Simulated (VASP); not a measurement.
A run of VASP 6.6.1 is set up as follows.

INCAR

```
SYSTEM = Ti3NO3
  PREC = Accurate
  ENCUT = 600
  EDIFF = 1E-6
  ISMEAR = 1
  SIGMA = 0.2
  LREAL = .False.
  LASPH = .True.
  NELM = 100
  ALGO = Fast
  ISIF = 3
  LWAVE = .False.
  LCHARG = .False.
  GGA = PS
  IBRION = 2
  NSW = 40
  EDIFFG = -0.01
  KPAR = 4
```

Contents of KPOINTS:

```
regular mesh
0
Gamma
  10 10 10
  0 0 0
```

The input POSCAR:

```
Ti3NO3
1.0
    4.2400000000      0.0000000000      0.0000000000
    0.0000000000      4.2400000000      0.0000000000
    0.0000000000      0.0000000000      4.2400000000
Ti N O
3 1 3
Direct
    0.0000000000      0.5000000000      0.5000000000
    0.5000000000      0.0000000000      0.5000000000
    0.5000000000      0.5000000000      0.0000000000
    0.5000000000      0.5000000000      0.5000000000
    0.5000000000      0.0000000000      0.0000000000
    0.0000000000      0.5000000000      0.0000000000
    0.0000000000      0.0000000000      0.5000000000
```

Potentials or basis: VASP PAW PBE potentials, release 64 (Ti_sv, N, O).

Launch:

```sh
$ cat potpaw_PBE.64/Ti_sv/POTCAR potpaw_PBE.64/N/POTCAR potpaw_PBE.64/O/POTCAR > POTCAR
$ mpirun -np 4 vasp_std > vasp.out
```

(1) Estimate the relaxed cell.

(2) What does it give for the space group after relaxing (to 0.05 Å)?

(3) What does it give for the band gap on the k mesh?

## Answers

(1) a = 4.092 Å, b = 4.092 Å, c = 4.092 Å, α = 90.00°, β = 90.00°, γ = 90.00°.

(2) Pm-3m (No. 221).

(3) none (metal or under the smearing width).

Caveat: an odd number of electrons without spin polarisation forces a metal; a magnetic or distorted state may lie lower; semilocal functionals often make such compounds metallic where correlation or magnetic order opens a gap, which also shifts bond lengths.

The PBEsol cell relaxation behind this (7 atoms in its input) took 5.6 min (wall time) on 4 MPI ranks of Intel Xeon Platinum 8259CL (Skylake/Cascade Lake). The host was shared with other jobs, which can slow a run.
